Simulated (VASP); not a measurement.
Calculation: LDA (Ceperley-Alder, Perdew-Zunger), VASP's LDA PAW potentials (set 64) (plane waves; VASP 6.6.1).

A VASP calculation is set up with these files.

**KPOINTS**
```
k-points along high-symmetry lines
15
Line-mode
Reciprocal
  0.000000   0.000000   0.000000 ! GAMMA
  0.500000   0.000000   0.500000 ! X

  0.500000   0.000000   0.500000 ! X
  0.625000   0.250000   0.625000 ! U

  0.375000   0.375000   0.750000 ! K
  0.000000   0.000000   0.000000 ! GAMMA

  0.000000   0.000000   0.000000 ! GAMMA
  0.500000   0.500000   0.500000 ! L

  0.500000   0.500000   0.500000 ! L
  0.500000   0.250000   0.750000 ! W

  0.500000   0.250000   0.750000 ! W
  0.500000   0.000000   0.500000 ! X
```

**INCAR**
```
LCHARG = .FALSE.
SIGMA = 0.05   ! width (eV)
ALGO = Normal   ! blocked Davidson
LWAVE = .FALSE.
ICHARG = 11
ISMEAR = 0
PREC = Accurate
LORBIT = 11
LMAXMIX = 6
ENCUT = 400   ! plane-wave cut-off (eV)
NELM = 100   ! most electronic steps
SYSTEM = Au
EDIFF = 1E-7   ! SCF stop (eV)
LREAL = .FALSE.
LASPH = .TRUE.
```

**POSCAR**
```
Au
1
    0.0000000000     2.0260051963     2.0260051963
    2.0260051963     0.0000000000     2.0260051963
    2.0260051963     2.0260051963     0.0000000000
Au
1
Direct
  0.0000000000   0.0000000000   0.0000000000
```

POTCAR, in this order: Au (LDA.64 set). Program: vasp_std. Read from the step before: CHGCAR.

Output of the run:

OUTCAR:
```
 ion  position               nearest neighbor table
   1  0.000  0.000  0.000-
  LATTYP: Found a face centered cubic cell.
 ALAT       =     4.0520103926
 Subroutine PRICEL returns:
 Original cell was already a primitive cell.
 Subroutine GETGRP returns: Found 48 space group operations
The static configuration has the point symmetry O_h .
The dynamic configuration has the point symmetry O_h .
 Subroutine INISYM returns: Found 48 space group operations
   k-points           NKPTS =     90   k-points in BZ     NKDIM =     90   number of bands    NBANDS=      9
   number of dos      NEDOS =    301   number of ions     NIONS =      1
   total plane-waves  NPLWV =   8000
   dimension x,y,z NGX =    20 NGY =   20 NGZ =   20
   dimension x,y,z NGXF=    40 NGYF=   40 NGZF=   40
   ions per type =               1
   PREC   = accura    normal or accurate (medium, high low for compatibility)
   ISTART =      0    job   : 0-new  1-cont  2-samecut
   ICHARG =     11    charge: 1-file 2-atom 10-const
   ISPIN  =      1    spin polarized calculation?
   LNONCOLLINEAR =      F non collinear calculations
   LSORBIT =      F    spin-orbit coupling
   INIWAV =      1    electr: 0-lowe 1-rand  2-diag
   ENCUT  =  400.0 eV  29.40 Ry    5.42 a.u.   4.67  4.67  4.67*2*pi/ulx,y,z
   NELM   =    100;   NELMIN=  2; NELMDL= -5     # of ELM steps
   EDIFF  = 0.1E-06   stopping-criterion for ELM
   LREAL  =      F    real-space projection
   NLSPLINE    = F    spline interpolate recip. space projectors
   LMAXMIX     =    6 max onsite mixed and CHGCAR
   VOSKOWN=      0    Vosko Wilk Nusair interpolation
   EDIFFG = 0.1E-05   stopping-criterion for IOM
   NSW    =      0    number of steps for IOM
   NBLOCK =      1;   KBLOCK =      1    inner block; outer block
   IBRION =     -1    ionic relax: 0-MD 1-quasi-New 2-CG
   NFREE  =      0    steps in history (QN), initial steepest desc. (CG)
   ISIF   =      2    stress and relaxation
   ISYM   =      2    0-nonsym 1-usesym 2-fastsym
   TEIN   =    0.0    initial temperature
   TEBEG  =    0.0;   TEEND  =   0.0 temperature during run
   SMASS  =  -3.00    Nose mass-parameter (am)
...
```

File OSZICAR:
```
       N       E                     dE             d eps       ncg     rms          rms(c)
DAV:   1     0.322987913462E+02    0.32299E+02   -0.51372E+03  1932   0.871E+02
DAV:   2    -0.431844482515E+01   -0.36617E+02   -0.34242E+02  1700   0.175E+02
DAV:   3    -0.454829586518E+01   -0.22985E+00   -0.22973E+00  1890   0.144E+01
DAV:   4    -0.454895979190E+01   -0.66393E-03   -0.66392E-03  1847   0.803E-01
DAV:   5    -0.454896404732E+01   -0.42554E-05   -0.42542E-05  1850   0.593E-02
DAV:   6    -0.454896408623E+01   -0.38907E-07   -0.39622E-07  1830   0.529E-03
   1 F= -.45489641E+01 E0= -.45488583E+01  d E =-.211598E-03
```

**OUTCAR**
```
 val. band max:       10.4677925293   @ k =   0.5000   0.4286   0.5714

 cond. band min:      10.5949892582   @ k =   0.5000   0.0000   0.5000



 k-point     1 :       0.0000    0.0000    0.0000
  band No.  band energies     occupation
      1      -0.4725      2.00000
      2       4.8573      2.00000
      3       4.8573      2.00000
      4       4.8573      2.00000
      5       6.4632      2.00000
      6       6.4632      2.00000
      7      24.1521      0.00000
      8      28.2473      0.00000
      9      28.2473      0.00000

 k-point     2 :       0.0357    0.0000    0.0357
  band No.  band energies     occupation
      1      -0.4114      2.00000
      2       4.8244      2.00000
      3       4.8853      2.00000
      4       4.8853      2.00000
      5       6.4275      2.00000
      6       6.4771      2.00000
      7      24.2307      0.00000
      8      28.0267      0.00000
      9      28.2223      0.00000

 k-point     3 :       0.0714    0.0000    0.0714
  band No.  band energies     occupation
      1      -0.2297      2.00000
      2       4.7283      2.00000
      3       4.9690      2.00000
      4       4.9690      2.00000
      5       6.3243      2.00000
      6       6.5183      2.00000
      7      24.4617      0.00000
      8      27.5299      0.00000
      9      28.1217      0.00000

 k-point     4 :       0.1071    0.0000    0.1071
  band No.  band energies     occupation
      1       0.0675      2.00000
      2       4.5773      2.00000
      3       5.1071      2.00000
      4       5.1071      2.00000
      5       6.1644      2.00000
      6       6.5854      2.00000
      7      24.8308      0.00000
      8      26.9949      0.00000
      9      27.8732      0.00000

 k-point     5 :       0.1429    0.0000    0.1429
  band No.  band energies     occupation
      1       0.4695      2.00000
      2       4.3829      2.00000
      3       5.2978      2.00000
      4       5.2978      2.00000
...
```

The density is held fixed in this step, so its total energy and stress have no physical meaning. Unless said otherwise, spin-orbit coupling is left out, though it shifts the bands of the heavy elements here.

Au is a metal: the "val. band max" and "cond. band min" in the output are only the highest level filled and the lowest left empty when the electrons are spread over the k-points on the path, and the space between them is no band gap. The path doesn't sample the Brillouin zone evenly, so these occupations don't give the crystal's Fermi level, which has to come from the step before, on a regular mesh.

The crystal is Au in the fcc structure. It was relaxed first.
